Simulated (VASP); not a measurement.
# LaP (Pm-3m) in VASP: single point with PBEsol

Aim: the single point of LaP with PBEsol.

All numbers are computed with VASP 6.6.1; they aren't measurements. Logs are shortened: lines on timing, memory, paths and dates and some standing lists are left out, and cuts for length are marked.

### 1 Starting point

Symmetry: Pm-3m, No. 221, cubic system. Conventional cell: a = 3.650 Å, b = 3.650 Å, c = 3.650 Å, α = 90.00°, β = 90.00°, γ = 90.00°. La (site symmetry m-3m) has 8 P at 3.16 Å as nearest neighbours. P (site symmetry m-3m) has 8 La at 3.16 Å as nearest neighbours.

The cell was built by a generator and needn't be a form met in nature.

### 2 Single point, PBEsol

INCAR reads:

```
SYSTEM = LaP
ALGO = Normal
EDIFF = 1E-7
ENCUT = 520
GGA = PS
ISIF = 2
ISMEAR = -1
LASPH = .True.
LCHARG = .False.
LREAL = .False.
LWAVE = .False.
NBANDS = 15
NELM = 60
PREC = Accurate
SIGMA = 0.02
```

KPOINTS reads:

```
k-points
0
Gamma
  6 6 6
  0 0 0
```

POSCAR reads:

```
LaP
1.0
    3.6496601442      0.0000000000      0.0000000000
    0.0000000000      3.6496601442      0.0000000000
    0.0000000000      0.0000000000      3.6496601442
La P
1 1
Direct
    0.0000000000      0.0000000000      0.0000000000
    0.5000000000      0.5000000000      0.5000000000
```

Potentials or basis: VASP PAW PBE potentials, release 64 (La, P).

Command:

```
> cat potpaw_PBE.64/La/POTCAR potpaw_PBE.64/P/POTCAR > POTCAR
> mpirun -np 1 vasp_std > vasp.out
```

OUTCAR:

```text
SYSTEM = LaP
   EDIFF = 1E-7
   ENCUT = 520
   GGA = PS
   ISIF = 2
   ISMEAR = -1
   LASPH = .True.
   LREAL = .False.
   NELM = 60
   PREC = Accurate

 ion  position               nearest neighbor table
   1  0.000  0.000  0.000-   2 3.16   2 3.16   2 3.16   2 3.16   2 3.16   2 3.16   2 3.16   2 3.16

   2  0.500  0.500  0.500-   1 3.16   1 3.16   1 3.16   1 3.16   1 3.16   1 3.16   1 3.16   1 3.16

  LATTYP: Found a simple cubic cell.
 ALAT       =     3.6496601442

  Lattice vectors:

 A1 = (   3.6496601442,   0.0000000000,   0.0000000000)
 A2 = (   0.0000000000,   3.6496601442,   0.0000000000)
 A3 = (   0.0000000000,   0.0000000000,   3.6496601442)

Analysis of symmetry for initial positions (statically):
=====================================================================
 Subroutine PRICEL returns:
 Original cell was already a primitive cell.

 Routine SETGRP: Setting up the symmetry group for a
 simple cubic supercell.

 Subroutine GETGRP returns: Found 48 space group operations
 (whereof 48 operations were pure point group operations)
 out of a pool of 48 trial point group operations.

The static configuration has the point symmetry O_h .

Analysis of symmetry for dynamics (positions and initial velocities):
=====================================================================
 Subroutine PRICEL returns:
 Original cell was already a primitive cell.

 Routine SETGRP: Setting up the symmetry group for a
 simple cubic supercell.

 Subroutine GETGRP returns: Found 48 space group operations
 (whereof 48 operations were pure point group operations)
 out of a pool of 48 trial point group operations.

The dynamic configuration has the point symmetry O_h .

 Subroutine INISYM returns: Found 48 space group operations
 (whereof 48 operations are pure point group operations),
 and found     1 'primitive' translations

----------------------------------------------------------------------------------------

                                     Primitive cell

  volume of cell :      48.6135

  direct lattice vectors                    reciprocal lattice vectors
     3.649660144  0.000000000  0.000000000     0.273998115  0.000000000  0.000000000
     0.000000000  3.649660144  0.000000000     0.000000000  0.273998115  0.000000000
     0.000000000  0.000000000  3.649660144     0.000000000  0.000000000  0.273998115

  length of vectors
     3.649660144  3.649660144  3.649660144     0.273998115  0.273998115  0.273998115

  position of ions in fractional coordinates (direct lattice)
     0.000000000  0.000000000  0.000000000
     0.500000000  0.500000000  0.500000000

  ion indices of the primitive-cell ions
   primitive index   ion index
                 1           1
                 2           2

----------------------------------------------------------------------------------------

 KPOINTS: k-points

Automatic generation of k-mesh.
 Grid dimensions read from file:
 generate k-points for:    6    6    6

 Generating k-lattice:

  Cartesian coordinates                     Fractional coordinates (reciprocal lattice)
     0.045666353  0.000000000  0.000000000     0.166666667  0.000000000  0.000000000
     0.000000000  0.045666353  0.000000000     0.000000000  0.166666667  0.000000000
     0.000000000  0.000000000  0.045666353     0.000000000  0.000000000  0.166666667

  Length of vectors
     0.045666353  0.045666353  0.045666353

  Shift w.r.t. Gamma in fractional coordinates (k-lattice)
     0.000000000  0.000000000  0.000000000

 Subroutine IBZKPT returns following result:
 ===========================================

 Found     20 irreducible k-points:

 Following reciprocal coordinates:
            Coordinates               Weight
  0.000000  0.000000  0.000000      1.000000
  0.166667  0.000000  0.000000      6.000000
  0.333333  0.000000  0.000000      6.000000
  0.500000  0.000000  0.000000      3.000000
  0.166667  0.166667  0.000000     12.000000
  0.333333  0.166667  0.000000     24.000000
[... 12 lines left out ...]
  0.500000  0.500000  0.333333      6.000000
  0.500000  0.500000  0.500000      1.000000
   k-points           NKPTS =     20   k-points in BZ     NKDIM =     20   number of bands    NBANDS=     15
   number of dos      NEDOS =    301   number of ions     NIONS =      2
   total plane-waves  NPLWV =  21952
   dimension x,y,z NGX =    28 NGY =   28 NGZ =   28
   dimension x,y,z NGXF=    56 NGYF=   56 NGZF=   56
   ions per type =               1   1
   NGX,Y,Z   is equivalent  to a cutoff of  12.75, 12.75, 12.75 a.u.
   NGXF,Y,Z  is equivalent  to a cutoff of  25.51, 25.51, 25.51 a.u.
 SYSTEM =  LaP
   PREC   = accura    normal or accurate (medium, high low for compatibility)
   ISTART =      0    job   : 0-new  1-cont  2-samecut
   ICHARG =      2    charge: 1-file 2-atom 10-const
   ISPIN  =      1    spin polarized calculation?
   LNONCOLLINEAR =      F non collinear calculations
   LSORBIT =      F    spin-orbit coupling
   LASPH  =      T    aspherical Exc in radial PAW
   ENCUT  =  520.0 eV  38.22 Ry    6.18 a.u.   6.79  6.79  6.79*2*pi/ulx,y,z
   NELM   =     60;   NELMIN=  2; NELMDL= -5     # of ELM steps
   EDIFF  = 0.1E-06   stopping-criterion for ELM
   LREAL  =      F    real-space projection
   EDIFFG = 0.1E-05   stopping-criterion for IOM
   NSW    =      0    number of steps for IOM
   IBRION =     -1    ionic relax: 0-MD 1-quasi-New 2-CG
   NFREE  =      0    steps in history (QN), initial steepest desc. (CG)
   ISIF   =      2    stress and relaxation
   ISYM   =      2    0-nonsym 1-usesym 2-fastsym
   POTIM  = 0.5000    time-step for ionic-motion
   TEBEG  =    0.0;   TEEND  =   0.0 temperature during run
   PSTRESS=    0.0 pullay stress
   NELECT =      16.0000    total number of electrons
   NUPDOWN=      -1.0000    fix difference up-down
   EMIN   =  10.00;   EMAX   =-10.00  energy-range for DOS
   EFERMI =   0.00;   METHOD = LEGACY
   ISMEAR =    -1;   SIGMA  =   0.02  broadening in eV -4-tet -1-fermi 0-gaus
   EFERMI_NEDOS =   21; number of points for ismear=-14 and -15
   IALGO  =     38    algorithm
   IMIX   =      4    mixing-type and parameters
     AMIX     =   0.40;   BMIX     =  1.00
     AMIX_MAG =   1.60;   BMIX_MAG =  1.00
  volume/ion in A,a.u.               =      24.31       164.03
  Fermi-wavevector in a.u.,A,eV,Ry     =   1.130305  2.135967 17.382666  1.277590
  Thomas-Fermi vector in A             =   2.267001
   LORBIT       =      0    0 simple, 1 ext, 2 COOP (PROOUT), +10 PAW based schemes
   GGA     = PS    functional components
   LHFCALC =     F    Hartree Fock is set to
   AEXX    =    0.0000 exact exchange contribution
   IVDW    =     0    specifies the selected vdW correction
   LEPSILON=     F    determine dielectric tensor
   LRPA    =     F    only Hartree local field effects (RPA)
 non-spin polarized calculation
  energy-cutoff  :      520.00
  volume of cell :       48.61
 maximum number of plane-waves:      1357
 NGX is ok and might be reduce to    28
   NGX = 13   NGY = 13   NGZ = 13

 number of electron      16.0000004 magnetization

 Free energy of the ion-electron system (eV)
  ---------------------------------------------------
  ext. energy  EPLUGINS =         0.00000000
  ---------------------------------------------------
  free energy    TOTEN  =       -13.53391670 eV

  energy without entropy =      -13.53097028  energy(sigma->0) =      -13.53244349

 E-fermi :   8.2156     XC(G=0): -10.4654

 val. band max:        8.2098499121   @ k =   0.1667   0.0000   0.0000
 cond. band min:       8.3384526576   @ k =   0.5000   0.5000   0.0000
 fundamental gap:      0.1286027455
 Fermi energy:         8.2155643433

 k-point     1 :       0.0000    0.0000    0.0000
  band No.  band energies     occupation
      1     -24.2316      2.00000
      2      -7.5278      2.00000
      3      -7.5278      2.00000
      4      -7.5278      2.00000
      5      -1.7698      2.00000
      6       7.4620      2.00000
      7       7.4620      2.00000
      8       8.4832      0.00000
      9       8.4832      0.00000
     10       8.4832      0.00000
     11      10.6544      0.00000
     12      10.6544      0.00000
     13      10.6544      0.00000
     14      10.9657      0.00000
     15      11.5123      0.00000

 k-point     2 :       0.1667    0.0000    0.0000
  band No.  band energies     occupation
      1     -24.2077      2.00000
      2      -7.8593      2.00000
      3      -7.4983      2.00000
      4      -7.4983      2.00000
      5      -1.3938      2.00000
      6       6.6606      2.00000
      7       7.6563      2.00000
      8       8.2098      1.14190
      9       8.2098      1.14190
     10       8.9299      0.00000
     11      10.5597      0.00000
     12      10.6451      0.00000
     13      10.6451      0.00000
     14      10.9169      0.00000
     15      11.2500      0.00000

 k-point     3 :       0.3333    0.0000    0.0000
  band No.  band energies     occupation
      1     -24.1594      2.00000
      2      -8.4373      2.00000
      3      -7.4384      2.00000
      4      -7.4384      2.00000
      5      -0.6051      2.00000
      6       5.0190      2.00000
      7       7.6708      2.00000
      8       7.6708      2.00000
      9       8.1564      1.90117
     10      10.1763      0.00000
     11      10.2599      0.00000
     12      10.6403      0.00000
     13      10.6403      0.00000
     14      10.8338      0.00000
     15      11.0893      0.00000
[... 271 lines left out ...]
 k-point    19 :       0.5000    0.5000    0.3333
  band No.  band energies     occupation
      1     -23.9788      2.00000
      2      -8.2560      2.00000
      3      -8.2560      2.00000
      4      -7.9979      2.00000
      5      -0.0870      2.00000
      6       4.7872      2.00000
      7       4.7872      2.00000
      8       5.2209      2.00000
      9      10.5414      0.00000
     10      10.6588      0.00000
     11      10.6588      0.00000
     12      10.9832      0.00000
     13      10.9832      0.00000
     14      11.0175      0.00000
     15      11.1044      0.00000

 k-point    20 :       0.5000    0.5000    0.5000
  band No.  band energies     occupation
      1     -23.9567      2.00000
      2      -8.2080      2.00000
      3      -8.2080      2.00000
      4      -8.2080      2.00000
      5       0.2617      2.00000
      6       4.3817      2.00000
      7       4.3817      2.00000
      8       4.3817      2.00000
      9      10.6789      0.00000
     10      10.6789      0.00000
     11      10.6789      0.00000
     12      11.0029      0.00000
     13      11.0029      0.00000
     14      11.0029      0.00000
     15      11.0966      0.00000

------------------------ aborting loop because EDIFF is reached ----------------------------------------

  FORCE on cell =-STRESS in cart. coord.  units (eV):
  Direction    XX          YY          ZZ          XY          YZ          ZX
  --------------------------------------------------------------------------------------
  -------------------------------------------------------------------------------------
  Total       -1.1523153     -1.1523153     -1.1523153     -0.0000000      0.0000000     -0.0000000
  in kB      -37.9773478    -37.9773478    -37.9773478     -0.0000000      0.0000000     -0.0000000
  external PRESSURE =     -37.9773478 kB  Pullay stress =       0.0000000 kB

 VOLUME and BASIS-vectors are now :
 -----------------------------------------------------------------------------
  energy-cutoff  :      520.00
  volume of cell :       48.61
      direct lattice vectors                 reciprocal lattice vectors
     3.649660144  0.000000000  0.000000000     0.273998115  0.000000000  0.000000000
     0.000000000  3.649660144  0.000000000     0.000000000  0.273998115  0.000000000
     0.000000000  0.000000000  3.649660144     0.000000000  0.000000000  0.273998115

 POSITION                                       TOTAL-FORCE (eV/Angst)
 -----------------------------------------------------------------------------------
      0.00000      0.00000      0.00000         0.000000      0.000000      0.000000
      1.82483      1.82483      1.82483         0.000000      0.000000      0.000000
 -----------------------------------------------------------------------------------
    total drift:                               -0.000000      0.000000      0.000000

  FREE ENERGIE OF THE ION-ELECTRON SYSTEM (eV)
  ---------------------------------------------------
  free  energy   TOTEN  =       -13.5339166996 eV

  energy  without entropy=      -13.5309702842  energy(sigma->0) =      -13.53244349
```

Wall time 35 s (1 thread of Intel Xeon Platinum 8259CL at 2.50GHz (Skylake/Cascade Lake), shared host); peak memory 0.17 GiB.

Results:

| Quantity | Value |
| --- | --- |
| Free energy | -13.5339 eV |
| Pressure | -3.8 GPa |
| Band gap on the k mesh | none (metal or under the smearing width) |

Levels at points of the mesh, in eV from the Fermi level:
```csv
k point,band 5,band 6,band 7,band 8,band 9,band 10,band 11,band 12
"(0.00, 0.00, 0.00)",-9.99,-0.75,-0.75,0.27,0.27,0.27,2.44,2.44
"(0.50, 0.00, 0.00)",-8.35,-4.01,-0.80,-0.80,0.31,1.77,2.29,2.43
"(0.50, 0.50, 0.00)",-9.02,-1.70,-1.70,0.12,0.40,2.37,2.37,2.38
"(0.50, 0.50, 0.50)",-7.95,-3.83,-3.83,-3.83,2.46,2.46,2.46,2.79
```

Caveat: the PAW data sets were made with another functional, which shifts forces and pressure a little.
